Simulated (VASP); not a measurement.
Output of a VASP run:

**OUTCAR**
```
 ion  position               nearest neighbor table
   1  0.001  0.010  0.993-   2 2.80   2 2.81   2 2.86   2 2.93
   2  0.249  0.240  0.257-   1 2.80   1 2.81   1 2.86   1 2.93
  LATTYP: Found a face centered cubic cell.
 ALAT       =     6.5769260000
 Subroutine PRICEL returns:
 Original cell was already a primitive cell.
 Subroutine GETGRP returns: Found  1 space group operations
The static configuration has the point symmetry C_1 .
The dynamic configuration has the point symmetry C_1 .
 Subroutine INISYM returns: Found  1 space group operations
 Subroutine IBZKPT returns following result:
 Found    365 irreducible k-points:

 Following reciprocal coordinates:
            Coordinates               Weight
  0.000000  0.000000  0.000000      1.000000
  0.111111  0.000000  0.000000      2.000000
  0.000000  0.111111  0.000000      2.000000
  0.000000  0.000000  0.111111      2.000000
  0.111111  0.111111  0.111111      2.000000
  0.222222  0.000000  0.000000      2.000000
  0.000000  0.222222  0.000000      2.000000
  0.000000  0.000000  0.222222      2.000000
  0.222222  0.222222  0.222222      2.000000
  0.333333  0.000000  0.000000      2.000000
  0.000000  0.333333  0.000000      2.000000
  0.000000  0.000000  0.333333      2.000000
  0.333333  0.333333  0.333333      2.000000
  0.444444  0.000000  0.000000      2.000000
  0.000000  0.444444  0.000000      2.000000
  0.000000  0.000000  0.444444      2.000000
  0.444444  0.444444  0.444444      2.000000
  0.111111  0.111111  0.000000      2.000000
  0.000000  0.111111  0.111111      2.000000
  0.111111  0.000000  0.111111      2.000000
  0.222222  0.111111  0.000000      2.000000
  0.000000  0.222222  0.111111      2.000000
  0.111111  0.000000  0.222222      2.000000
  0.111111  0.111111 -0.111111      2.000000
  0.222222  0.111111  0.222222      2.000000
  0.111111  0.222222  0.000000      2.000000
  0.111111 -0.111111 -0.111111      2.000000
  0.222222  0.222222  0.111111      2.000000
  0.000000  0.111111  0.222222      2.000000
 -0.111111  0.111111 -0.111111      2.000000
  0.111111  0.222222  0.222222      2.000000
  0.222222  0.000000  0.111111      2.000000
  0.333333  0.111111  0.000000      2.000000
  0.000000  0.333333  0.111111      2.000000
  0.111111  0.000000  0.333333      2.000000
  0.111111  0.111111 -0.222222      2.000000
  0.333333  0.222222  0.333333      2.000000
  0.111111  0.333333  0.000000      2.000000
  0.222222 -0.111111 -0.111111      2.000000
  0.333333  0.333333  0.222222      2.000000
   k-points           NKPTS =    365   k-points in BZ     NKDIM =    365   number of bands    NBANDS=     13
   number of dos      NEDOS =    301   number of ions     NIONS =      2
   total plane-waves  NPLWV =  21952
   dimension x,y,z NGX =    28 NGY =   28 NGZ =   28
   dimension x,y,z NGXF=    56 NGYF=   56 NGZF=   56
   ions per type =               1   1
   PREC   = accura    normal or accurate (medium, high low for compatibility)
   ISTART =      0    job   : 0-new  1-cont  2-samecut
   ICHARG =      2    charge: 1-file 2-atom 10-const
   ISPIN  =      1    spin polarized calculation?
   LNONCOLLINEAR =      F non collinear calculations
   LSORBIT =      F    spin-orbit coupling
   INIWAV =      1    electr: 0-lowe 1-rand  2-diag
   ENCUT  =  300.0 eV  22.05 Ry    4.70 a.u.   6.57  6.57  6.57*2*pi/ulx,y,z
   NELM   =    100;   NELMIN=  2; NELMDL= -5     # of ELM steps
   EDIFF  = 0.1E-05   stopping-criterion for ELM
   LREAL  =      F    real-space projection
   NLSPLINE    = F    spline interpolate recip. space projectors
   LMAXMIX     =    6 max onsite mixed and CHGCAR
   VOSKOWN=      0    Vosko Wilk Nusair interpolation
   EDIFFG = 0.1E-04   stopping-criterion for IOM
   NSW    =      0    number of steps for IOM
   NBLOCK =      1;   KBLOCK =      1    inner block; outer block
   IBRION =     -1    ionic relax: 0-MD 1-quasi-New 2-CG
...
```

**OSZICAR**
```
       N       E                     dE             d eps       ncg     rms          rms(c)
DAV:   1     0.761133499011E+02    0.76113E+02   -0.60169E+03  9722   0.756E+02
DAV:   2    -0.101992942059E+01   -0.77133E+02   -0.74012E+02 10985   0.218E+02
DAV:   3    -0.380775541915E+01   -0.27878E+01   -0.27792E+01 11245   0.434E+01
DAV:   4    -0.383674003998E+01   -0.28985E-01   -0.28981E-01 13678   0.388E+00
DAV:   5    -0.383680606736E+01   -0.66027E-04   -0.66027E-04 11220   0.162E-01    0.727E+00
DAV:   6    -0.363665086912E+01    0.20016E+00   -0.48015E-01 10950   0.980E+00    0.582E+00
DAV:   7    -0.362906051675E+01    0.75904E-02   -0.10420E-01 11125   0.246E+00    0.218E+00
DAV:   8    -0.362819337147E+01    0.86715E-03   -0.10718E-02  9680   0.136E+00    0.554E-01
DAV:   9    -0.362819459779E+01   -0.12263E-05   -0.83934E-04 11470   0.354E-01    0.128E-01
DAV:  10    -0.362822193649E+01   -0.27339E-04   -0.93883E-05 10064   0.928E-02    0.506E-02
DAV:  11    -0.362823685270E+01   -0.14916E-04   -0.37711E-05 10195   0.530E-02    0.339E-02
DAV:  12    -0.362823515768E+01    0.16950E-05   -0.46208E-06 11380   0.197E-02    0.187E-02
DAV:  13    -0.362823504691E+01    0.11078E-06   -0.46946E-07  6155   0.415E-03
   1 F= -.36282350E+01 E0= -.36279989E+01  d E =-.472267E-03
```

OUTCAR:
```
------------------------ aborting loop because EDIFF is reached ----------------------------------------
  FORCE on cell =-STRESS in cart. coord.  units (eV):
  Direction    XX          YY          ZZ          XY          YZ          ZX
  --------------------------------------------------------------------------------------
  Total        0.5261475      0.5216447      0.4951500      0.3372015      0.0657951     -0.1391917
  in kB       11.8524793     11.7510464     11.1542019      7.5961093      1.4821606     -3.1355586
  external PRESSURE =      11.5859092 kB  Pullay stress =       0.0000000 kB
  volume of cell :       71.12
      direct lattice vectors                 reciprocal lattice vectors
     0.000000000  3.288463000  3.288463000    -0.152046716  0.152046716  0.152046716
     3.288463000  0.000000000  3.288463000     0.152046716 -0.152046716  0.152046716
     3.288463000  3.288463000  0.000000000     0.152046716  0.152046716 -0.152046716
 POSITION                                       TOTAL-FORCE (eV/Angst)
 -----------------------------------------------------------------------------------
      3.30031      3.27049      0.03785        -0.043848      0.096029     -0.233237
      1.63239      1.66220      1.60638         0.043848     -0.096029      0.233237
 -----------------------------------------------------------------------------------
    total drift:                                0.000053      0.000001     -0.000009
  FREE ENERGIE OF THE ION-ELECTRON SYSTEM (eV)
  ---------------------------------------------------
  free  energy   TOTEN  =        -3.6282350469 eV

  energy  without entropy=       -3.6277627795  energy(sigma->0) =       -3.62799891
```
(Selected blocks of OUTCAR.)

File POSCAR:
```
HgTe
1
    0.0000000000     3.2884630000     3.2884630000
    3.2884630000     0.0000000000     3.2884630000
    3.2884630000     3.2884630000     0.0000000000
Hg Te
1 1
Direct
  0.0012210000   0.0102880000  -0.0066860000
  0.2487790000   0.2397120000   0.2566860000
```

Problem. Reconstruct the remaining input files.

Solution. Several could match; the one computed here: the input of the run itself, PBE GGA, plane waves, VASP's PBE PAW potentials (set 64).

### KPOINTS
```
Automatic
0
Gamma
 9 9 9
```

**INCAR**
```
# general
SYSTEM  = HgTe
PREC    = Accurate
ENCUT   = 300
LREAL   = .FALSE.
LASPH   = .TRUE.

# electronic loop
EDIFF   = 1E-6
NELM    = 100
ALGO    = Normal
LMAXMIX = 6

# smearing
ISMEAR  = -1
SIGMA   = 0.05

# functional
GGA     = PE

# ions
ISIF    = 2

# output
LWAVE   = .FALSE.
LCHARG  = .FALSE.
```

POTCAR, in this order: Hg Te (PBE.64 set). Program: vasp_std.

The structure is a typed HgTe crystal. The cell was not relaxed at this level, atoms are displaced from their ideal sites.
